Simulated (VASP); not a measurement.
VASP runs on InN (space group P6_3mc) share one base input (PBE GGA, plane waves, VASP's PBE PAW potentials (set 64)) and change the settings named in each case.

File POSCAR:
```
InN
1
    3.5587860000     0.0000000000     0.0000000000
   -1.7793930000     3.0819990000     0.0000000000
    0.0000000000     0.0000000000     5.7457450000
In N
2 2
Direct
  0.6666670000   0.3333330000   0.5004800000
  0.3333330000   0.6666670000   0.0004800000
  0.6666670000   0.3333330000   0.8795200000
  0.3333330000   0.6666670000   0.3795200000
```

### INCAR
```
ALGO  =  Normal
EDIFF  =  1E-6
ENCUT  =  400
GGA  =  PE
ISIF  =  2
ISMEAR  =  -1
LASPH  =  .True.
LCHARG  =  .False.
LMAXMIX  =  4
LREAL  =  .False.
LWAVE  =  .False.
NELM  =  100
PREC  =  Accurate
SIGMA  =  0.1
SYSTEM  =  InN
```

### KPOINTS
```
Automatic
0
G
 7 7 4
0 0 0
```

POTCAR, in this order: In_d N (PBE.64 set). Program: vasp_std.

| change | E(σ→0) (eV/atom) | pressure (GPa) | −TS (eV) |
|---|---|---|---|
| base run | -5.3515 | 0.48 | -0.0043 |
| GGA removed, POTCAR In_d N (LDA.64 set) | -6.1727 | -7.93 | -0.0043 |
| GGA_COMPAT = .FALSE., LNONCOLLINEAR = .TRUE., LSORBIT = .TRUE., MAGMOM = 0.0 0.0 0.0 0.0 0.0 0.0 0.0 0.0 0.0 0.0 0.0 0.0, program vasp_ncl | -5.3677 | ___ | -0.0043 |
| KPOINTS 6×6×3 Γ-centred mesh | -5.3494 | 0.49 | -0.0066 |

Question: Fill in the missing entries.

Answer: 
- GGA_COMPAT = .FALSE., LNONCOLLINEAR = .TRUE., LSORBIT = .TRUE., MAGMOM = 0.0 0.0 0.0 0.0 0.0 0.0 0.0 0.0 0.0 0.0 0.0 0.0, program vasp_ncl, pressure (GPa): 0.40

Energies of different potentials or functionals have different zeros.  Unless said otherwise, spin-orbit coupling is left out, though it shifts the bands of the heavy elements here. At 400 eV the pressure can carry a Pulay error.

Left out are runs that ran out of time, are held back, or changed the cell or the kind of run, fixed moments of cells without a moment, rows past the twelfth, gaps on odd meshes, pressures of charged cells and columns that move by less than the noise.

The structure comes from a computed database's InN entry; how it stands against other phases isn't given here. The cell was not relaxed at this level, its lattice was scaled by up to 2.5 %.
